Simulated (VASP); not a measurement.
Method: PBE GGA with D4 dispersion, VASP's PBE PAW potentials (set 64) (plane waves; VASP).

Input for VASP

INCAR:
```
# general
SYSTEM = Ca
PREC   = Accurate
ENCUT  = 520
LREAL  = .FALSE.   # projection in real space or not
LASPH  = .TRUE.   # aspherical one-centre terms
ICHARG = 11   # fixed density

# electronic loop
EDIFF  = 1E-7   # SCF stop (eV)
NELM   = 100
ALGO   = Normal   # blocked Davidson

# smearing
ISMEAR = 0
SIGMA  = 0.05

# functional
GGA    = PE   # PBE
IVDW   = 13

# output
LWAVE  = .FALSE.
LCHARG = .FALSE.
LORBIT = 11
```

KPOINTS:
```
k-points along high-symmetry lines
15
Line-mode
Reciprocal
  0.000000   0.000000   0.000000 ! GAMMA
  0.500000   0.000000   0.500000 ! X

  0.500000   0.000000   0.500000 ! X
  0.625000   0.250000   0.625000 ! U

  0.375000   0.375000   0.750000 ! K
  0.000000   0.000000   0.000000 ! GAMMA

  0.000000   0.000000   0.000000 ! GAMMA
  0.500000   0.500000   0.500000 ! L

  0.500000   0.500000   0.500000 ! L
  0.500000   0.250000   0.750000 ! W

  0.500000   0.250000   0.750000 ! W
  0.500000   0.000000   0.500000 ! X
```

### POSCAR
```
Ca
1
    0.0000000000     2.7555151340     2.7555151340
    2.7555151340     0.0000000000     2.7555151340
    2.7555151340     2.7555151340     0.0000000000
Ca
1
Direct
  0.0000000000   0.0000000000   0.0000000000
```

POTCAR, in this order: Ca_sv (PBE.64 set). Program: vasp_std. Read from the step before: CHGCAR.

The resulting files:

### OUTCAR
```
 ion  position               nearest neighbor table
   1  0.000  0.000  0.000-
  LATTYP: Found a face centered cubic cell.
 ALAT       =     5.5110302680
 Subroutine PRICEL returns:
 Original cell was already a primitive cell.
 Subroutine GETGRP returns: Found 48 space group operations
The static configuration has the point symmetry O_h .
The dynamic configuration has the point symmetry O_h .
 Subroutine INISYM returns: Found 48 space group operations
   k-points           NKPTS =     90   k-points in BZ     NKDIM =     90   number of bands    NBANDS=      9
   number of dos      NEDOS =    301   number of ions     NIONS =      1
   total plane-waves  NPLWV =  27000
   dimension x,y,z NGX =    30 NGY =   30 NGZ =   30
   dimension x,y,z NGXF=    60 NGYF=   60 NGZF=   60
   ions per type =               1
   PREC   = accura    normal or accurate (medium, high low for compatibility)
   ISTART =      0    job   : 0-new  1-cont  2-samecut
   ICHARG =     11    charge: 1-file 2-atom 10-const
   ISPIN  =      1    spin polarized calculation?
   LNONCOLLINEAR =      F non collinear calculations
   LSORBIT =      F    spin-orbit coupling
   INIWAV =      1    electr: 0-lowe 1-rand  2-diag
   ENCUT  =  520.0 eV  38.22 Ry    6.18 a.u.   7.25  7.25  7.25*2*pi/ulx,y,z
   NELM   =    100;   NELMIN=  2; NELMDL= -5     # of ELM steps
   EDIFF  = 0.1E-06   stopping-criterion for ELM
   LREAL  =      F    real-space projection
   NLSPLINE    = F    spline interpolate recip. space projectors
   LMAXMIX     =    2 max onsite mixed and CHGCAR
   VOSKOWN=      0    Vosko Wilk Nusair interpolation
   EDIFFG = 0.1E-05   stopping-criterion for IOM
   NSW    =      0    number of steps for IOM
   NBLOCK =      1;   KBLOCK =      1    inner block; outer block
   IBRION =     -1    ionic relax: 0-MD 1-quasi-New 2-CG
   NFREE  =      0    steps in history (QN), initial steepest desc. (CG)
   ISIF   =      2    stress and relaxation
   ISYM   =      2    0-nonsym 1-usesym 2-fastsym
   TEIN   =    0.0    initial temperature
   TEBEG  =    0.0;   TEEND  =   0.0 temperature during run
   SMASS  =  -3.00    Nose mass-parameter (am)
...
```

File OSZICAR:
```
       N       E                     dE             d eps       ncg     rms          rms(c)
DAV:   1     0.634369145835E+02    0.63437E+02   -0.52170E+03  1620   0.101E+03
DAV:   2    -0.721059359604E+00   -0.64158E+02   -0.63830E+02  1687   0.228E+02
DAV:   3    -0.202376427638E+01   -0.13027E+01   -0.12734E+01  2604   0.347E+01
DAV:   4    -0.207482952305E+01   -0.51065E-01   -0.51051E-01  2442   0.494E+00
DAV:   5    -0.207584228685E+01   -0.10128E-02   -0.10123E-02  2603   0.412E-01
DAV:   6    -0.207584505156E+01   -0.27647E-05   -0.27643E-05  2217   0.259E-02
DAV:   7    -0.207584511859E+01   -0.67031E-07   -0.67107E-07  2677   0.252E-03
   1 F= -.22516414E+01 E0= -.22504977E+01  d E =-.228739E-02
```

OUTCAR:
```
 val. band max:        1.9878100413   @ k =   0.5000   0.3393   0.6607

 cond. band min:       2.0171874847   @ k =   0.3750   0.3750   0.7500



 k-point     1 :       0.0000    0.0000    0.0000
  band No.  band energies     occupation
      1     -39.9987      2.00000
      2     -20.9152      2.00000
      3     -20.9152      2.00000
      4     -20.9152      2.00000
      5      -2.0459      2.00000
      6       4.3457      0.00000
      7       4.3457      0.00000
      8       4.3457      0.00000
      9       5.4250      0.00000

 k-point     2 :       0.0357    0.0000    0.0357
  band No.  band energies     occupation
      1     -39.9985      2.00000
      2     -20.9169      2.00000
      3     -20.9158      2.00000
      4     -20.9158      2.00000
      5      -2.0165      2.00000
      6       4.3140      0.00000
      7       4.3573      0.00000
      8       4.3573      0.00000
      9       5.4325      0.00000

 k-point     3 :       0.0714    0.0000    0.0714
  band No.  band energies     occupation
      1     -39.9978      2.00000
      2     -20.9222      2.00000
      3     -20.9177      2.00000
      4     -20.9177      2.00000
      5      -1.9286      2.00000
      6       4.2228      0.00000
      7       4.3921      0.00000
      8       4.3921      0.00000
      9       5.3080      0.00000

 k-point     4 :       0.1071    0.0000    0.1071
  band No.  band energies     occupation
      1     -39.9966      2.00000
      2     -20.9306      2.00000
      3     -20.9209      2.00000
      4     -20.9209      2.00000
      5      -1.7836      2.00000
      6       4.0829      0.00000
      7       4.4507      0.00000
      8       4.4507      0.00000
      9       5.1649      0.00000

 k-point     5 :       0.1429    0.0000    0.1429
  band No.  band energies     occupation
      1     -39.9952      2.00000
      2     -20.9416      2.00000
      3     -20.9250      2.00000
      4     -20.9250      2.00000
...
```

The density is held fixed in this step, so its total energy and stress have no physical meaning.

The run gives a metal: the lines "val. band max" and "cond. band min" show only the highest filled and lowest empty levels among the sampled k-points, not the edges of a real gap.

The material is Ca in the fcc structure. It was relaxed first.
